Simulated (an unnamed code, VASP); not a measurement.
# Cross-check of CsZrCl3 between VASP and the unnamed code

Wanted: the spread between two codes on one cell, functional and k mesh. The cell is generated by rule, not measured, and may not be a known phase. The cell is taken from a series of runs on this material, whose earlier steps may have relaxed, scaled, displaced or heated it; both programs get it as it stands.

Calculated with the unnamed code; plane waves, with VASP 6.6.1 beside it; LDA.

The structure was built from a prototype and need not be the compound's stable phase.

## (1) The starting structure

Symmetry: Pm-3m, No. 221, cubic system. The conventional cell has a = 5.366 Å, b = 5.366 Å, c = 5.366 Å, α = 90.00°, β = 90.00°, γ = 90.00°. Nearest to Cs lie 12 Cl at 3.79 Å. Nearest to Zr lie 6 Cl at 2.68 Å. Nearest to Cl lie 2 Zr at 2.68 Å and 4 Cs at 3.79 Å. Farther neighbours and most contacts between anions are not listed.

## (2) the unnamed code: relaxation of cell and atoms, LDA

The unnamed code runs on its default PAW (the set named soft_2) files.

The relaxed volume is the usual yardstick between codes: in a stiff, nearly cubic crystal its relative difference is about their pressure difference at one cell divided by the bulk modulus.

input.yaml reads:

```yaml
crystal:
  lattice:
    - [5.3658, 0.0, 0.0]
    - [0.0, 5.3658, 0.0]
    - [0.0, 0.0, 5.3658]
  atoms:
    - { symbol: Cs, position: [0.0, 0.0, 0.0] }
    - { symbol: Zr, position: [0.5, 0.5, 0.5] }
    - { symbol: Cl, position: [0.5, 0.5, 0.0] }
    - { symbol: Cl, position: [0.5, 0.0, 0.5] }
    - { symbol: Cl, position: [0.0, 0.5, 0.5] }
kpoints:
  mp_grid: { grid: [4, 4, 4] }
hamiltonian:
  xc: lda
scf:
  occupations: { method: fermi_dirac, width: 0.02 }
relax:
  f_tol: 0.01
  max_steps: 80
  cell: {}
output:
  write_density: true
  write_potential: true
  elf: true
  volumetric_format: npy
```

Started as:

```
> dft run input.yaml --threads 4 --pin off --max-ram 9216MiB --backend cpu --events-out ev --progress --plain --runs-dir out
```

Numbers of over 12 decimals in the logs are rounded to 6 here.

What it wrote:

```text
Engine: dft, x86_64-unknown-linux-gnu
Pseudopotentials: kind: paw
Pseudopotential: Cs, paw, valence charge 9, recommended cutoff 420 eV (normal), Cs.paw
Pseudopotential: Zr, paw, valence charge 12, recommended cutoff 420 eV (normal), Zr.paw
Pseudopotential: Cl, paw, valence charge 7, recommended cutoff 420 eV (normal), Cl.paw
Functional definition: SPW92
  exchange = slater_x
  correlation = pw_c
Crystal: 5 atoms, lattice volume = 154.491 Å³
Basis set: ecut = 420 eV, 2969 PW (Γ)
Bands: 26, of which v1, the nominal top of the filled ones, is band 21 counted from 1 (20 counted from 0)
Symmetry: 48 space group operations
Space group: Pm-3m (ITA 221), of the structure as read, at distance tolerance 5.4e-5 Å
k-points: 10 of 64
Non-local potential: Cs, projectors of the file, l = 0: 3, l = 1: 2, l = 2: 2, l = 3: 2
Non-local potential: Zr, projectors of the file, l = 0: 3, l = 1: 2, l = 2: 2, l = 3: 2
Non-local potential: Cl, projectors of the file, l = 0: 2, l = 1: 2, l = 2: 2
PAW form: soft (Blöchl's): semilocal exchange-correlation on the pseudo side does not see the compensation charge
PAW frozen core: Cs, regenerated for the run's functional, and the local potential with it (the file was generated under x = pbe(κ = 0.804, μ = 0.219515), c = pbe(β = 0.066725))
PAW frozen core: Zr, regenerated for the run's functional, and the local potential with it (the file was generated under x = pbe(κ = 0.804, μ = 0.219515), c = pbe(β = 0.066725))
PAW frozen core: Cl, regenerated for the run's functional, and the local potential with it (the file was generated under x = pbe(κ = 0.804, μ = 0.219515), c = pbe(β = 0.066725))
PAW one-centre angular grid: Cs, 194 points (default); XC on 64 Gauss nodes
PAW one-centre angular grid: Zr, 590 points (default); XC on 64 Gauss nodes
PAW one-centre angular grid: Cl, 110 points (default); XC on 64 Gauss nodes
Initial density: superposition of atomic densities (neutral atoms: chi_scale 0, normalization atom), corrected by the library's trained network
Initial wavefunctions: pseudopotential atomic-orbital guess
Functional: x = slater, c = lda
SCF iter   1: F=—  HF=-12722.164641 eV  |F-HF|=—  |Δ(HF+E_count)|=         —  Δρ=5.66e-3  dr2=4.85e-2  ethr=1.77e-3  ⟨swp⟩=7.0  Hψ=1319  notcnv=0
preconditioner: auto → LDOS  [insulator: Δε(μ)=0.287 eV  Ē_g=9.666 eV  σ=0.020 eV  W_gap=0.73  n_scr=26 (ndim 8)  ℏωp=16.9 eV  f_vac=0.041  D(μ)=5.03/eV (n_scr^D=32)  ε∞_Penn≈4.1  β→1.0]
SCF iter   2: F=—  HF=-12722.151507 eV  |F-HF|=—  |Δ(HF+E_count)|=   1.31e-2  Δρ=2.23e-3  dr2=8.10e-3  ethr=1.15e-4  ⟨swp⟩=2.7  Hψ=551  notcnv=0  defer=3
SCF iter   3: F=—  HF=-12722.149245 eV  |F-HF|=—  |Δ(HF+E_count)|=   2.26e-3  Δρ=5.08e-4  dr2=6.04e-4  ethr=1.93e-5  ⟨swp⟩=2.1  Hψ=466  notcnv=0  defer=3
SCF iter   4: F=—  HF=-12722.149043 eV  |F-HF|=—  |Δ(HF+E_count)|=   2.02e-4  Δρ=8.98e-5  dr2=2.43e-5  ethr=1.44e-6  ⟨swp⟩=2.0  Hψ=413  notcnv=0  defer=3
SCF iter   5: F=—  HF=-12722.149037 eV  |F-HF|=—  |Δ(HF+E_count)|=   5.92e-6  Δρ=3.86e-5  dr2=5.39e-6  ethr=5.78e-8  ⟨swp⟩=2.0  Hψ=461  notcnv=0  defer=3
SCF iter   6: F=—  HF=-12722.149036 eV  |F-HF|=—  |Δ(HF+E_count)|=   1.21e-6  Δρ=2.11e-5  dr2=1.53e-6  ethr=1.28e-8  ⟨swp⟩=2.7  Hψ=404  notcnv=0  defer=3
SCF iter   7: F=-12722.149036 eV  HF=-12722.149036 eV  |F-HF|=2.10e-8  |Δ(HF+E_count)|=   4.35e-7  Δρ=6.08e-6  dr2=4.25e-8  ethr=2.38e-10  ⟨swp⟩=6.6  Hψ=1830  notcnv=0
SCF 1 converged in 7 iterations: F = -12722.149036 eV  dr2 = 4.25e-8
  greatest PAW one-centre occupation: 0.997 electrons in one spin orbital (limit 2), on the Zr atom at site 1 (counted from 0), in its partial waves of l = 0
relax step   1: F+E_penalty+E_count = -12722.14903572 eV  Δ(F+E_penalty+E_count) = +0.000e0 eV  max|allowed force component| = 3.186e-29 eV/Å  Δτ_max = 0.0000 Å  P = -6.691 GPa  Ω = 154.491 Å³  (7 SCF iters, dr2 threshold 1.00e-7 eV, accepted)
[...]
relax step   3: F+E_penalty+E_count = -12722.85295603 eV  Δ(F+E_penalty+E_count) = -3.952e-2 eV  max|allowed force component| = 2.188e-29 eV/Å  Δτ_max = 0.0000 Å  P = +1.604 GPa  Ω = 122.878 Å³  energy of the carried Pulay correction = +1.011e-3 eV  (6 SCF iters, dr2 threshold 5.00e-7 eV, accepted)
[...]
relax step   4: F+E_penalty+E_count = -12722.86931695 eV  Δ(F+E_penalty+E_count) = -1.636e-2 eV  max|allowed force component| = 3.208e-30 eV/Å  Δτ_max = 0.0000 Å  P = -0.155 GPa  Ω = 126.661 Å³  energy of the carried Pulay correction = +8.777e-4 eV  (6 SCF iters, dr2 threshold 5.00e-7 eV, accepted)
[...]
relax step   5: F+E_penalty+E_count = -12722.86950519 eV  Δ(F+E_penalty+E_count) = -1.882e-4 eV  max|allowed force component| = 6.492e-30 eV/Å  Δτ_max = 0.0000 Å  P = -0.003 GPa  Ω = 126.307 Å³  energy of the carried Pulay correction = +8.900e-4 eV  (5 SCF iters, dr2 threshold 6.04e-8 eV, accepted)
[...]
relax step   6: F+E_penalty+E_count = -12722.86862974 eV  Δ(F+E_penalty+E_count) = +8.754e-4 eV  max|allowed force component| = 1.526e-30 eV/Å  Δτ_max = 0.0000 Å  P = -0.002 GPa  Ω = 126.307 Å³  stress off target by 2.21e-3 GPa  SCF on the basis re-selected at this cell (its energy is not comparable with the rows above)  (6 SCF iters)
basis re-selected at this cell: Δ(F+E_penalty+E_count) = +8.754e-4 eV, ΔP = +0.001 GPa vs the last step (what re-selecting the basis moved, of the pressure what is left beyond the Pulay correction that the steps carried, after the strain that the cell walked since its last selection, with what the two solves' SCF thresholds leave and, on support functions, any second-order correction that the steps lacked; it is no m [...]
SCF converged after 6 iterations
Free energy (F): -12722.868630 eV
Harris-Foulkes:  -12722.868630 eV  (|F-HF|=2.18e-11)
Internal energy: -12722.862334 eV  (E = F + TS)
E sigma→0 (E₀):  -12722.865482 eV
Entropy (-TS):   -0.006295 eV (-1.259 meV/atom)
Fermi energy:    9.390506 eV
--- Per-component energies (eV) ---
  E_band       = -206.590842
  E_kinetic    = 967.519350
  E_local      = -1851.311394  (includes V_loc(G=0)·N_el)
  E_nonlocal   = 208.238493
  E_hartree    = 628.302968
  E_xc         = -653.963602
  E_vxc        = -685.513273  (∫ρ·V_xc dr)
  E_paw        = -9628.600024  (= ΣΔE_a)
  E_vpaw       = -102.130073  (= ΣTr[D̂ρ^β])
  E_aug_tail   = 0.000320  (compensation charges beyond the density's cutoff)
  E_ewald      = -2394.260878
  E_core_change = 1.212432  (= ΣΔE_core)
  E_smearing   = -0.006295  (= −TS)
  E_closure    = -0.000000  (closes the sum)
  Σ components = -12722.868630   (vs F -12722.868630, Δ=0.00e0)
--- Forces (eV/Å), atoms counted from 1 ---
  atom   1  Cs     0.00000000     0.00000000    -0.00000000
  atom   2  Zr     0.00000000     0.00000000     0.00000000
  atom   3  Cl    -0.00000000    -0.00000000    -0.00000000
  atom   4  Cl     0.00000000    -0.00000000     0.00000000
  atom   5  Cl    -0.00000000    -0.00000000    -0.00000000
  max |Σ_I F_I| component: 2.63e-30 eV/Å
--- Stress (GPa, compression-positive) ---
       -0.002214      -0.000000       0.000000
       -0.000000      -0.002214      -0.000000
        0.000000      -0.000000      -0.002214
  P = ⅓ Tr σ = -0.0022 GPa (-0.022 kbar)
--- Band table (eV; the first three rows and the last of 10) ---
  k-point 0: bands = [... 17 lower, 4.2242, 4.2242, 4.2242, 8.1051, 8.1051, 8.1051, 10.1683, 10.1683, ... 1 higher]
  k-point 1: bands = [... 17 lower, 3.5295, 4.0511, 4.0511, 8.1799, 8.9232, 8.9232, 10.1896, 10.8380, ... 1 higher]
  k-point 2: bands = [... 17 lower, 3.3952, 3.9090, 3.9090, 8.2606, 9.8986, 9.8986, 10.2014, 11.2216, ... 1 higher]
  k-point 9: bands = [... 17 lower, 4.4719, 4.4719, 4.4719, 11.0224, 11.0224, 11.0224, 11.3935, 11.3935, ... 1 higher]
--- Relaxed structure (5 steps of the walk, 5 accepted, 1 SCFs on fresh bases) ---
  F+E_penalty+E_count = -12722.86862974 eV   max|allowed force component| = 1.526e-30 eV/Å   (the final SCF, on the basis selected at the relaxed cell)
  cell:  # Å, volume = 126.3070 Å³
    - [5.017366, 0, 0]
    - [0, 5.017366, 0.0]
    - [0, 0.0, 5.017366]
  atoms:
    - { symbol: Cs, position: [0, 0, 0] }
    - { symbol: Zr, position: [0.5, 0.5, 0.5] }
    - { symbol: Cl, position: [0.5, 0.5, 0] }
    - { symbol: Cl, position: [0.5, 0, 0.5] }
    - { symbol: Cl, position: [0, 0.5, 0.5] }
```

The job ended after 3.8 s (4 threads of Intel Xeon Platinum 8488C (Sapphire Rapids), shared host; peak memory 0.55 GiB).

Reading the cycles: dr2 is the Hartree energy of the density residual (eV), the measure of convergence; HF is the Harris–Foulkes estimate of the energy, which meets the free energy F at convergence.

(Part 1 of 2 ends here.)

[Lines on the potential files, build, host, timing and source positions are cut from VASP's logs without a mark.]

[Logs are printed without paths, hosts, clocks, repeated set-up lines and the standing remarks that a program may print on its own settings, such as how far it seeks lower states.]

[Hosts, paths, dates, database ids (printed as entryN), source tags and the programs' standing remarks are cut or masked in the printed files.]

[VASP runs that did not converge can be left out without a line of their own.]
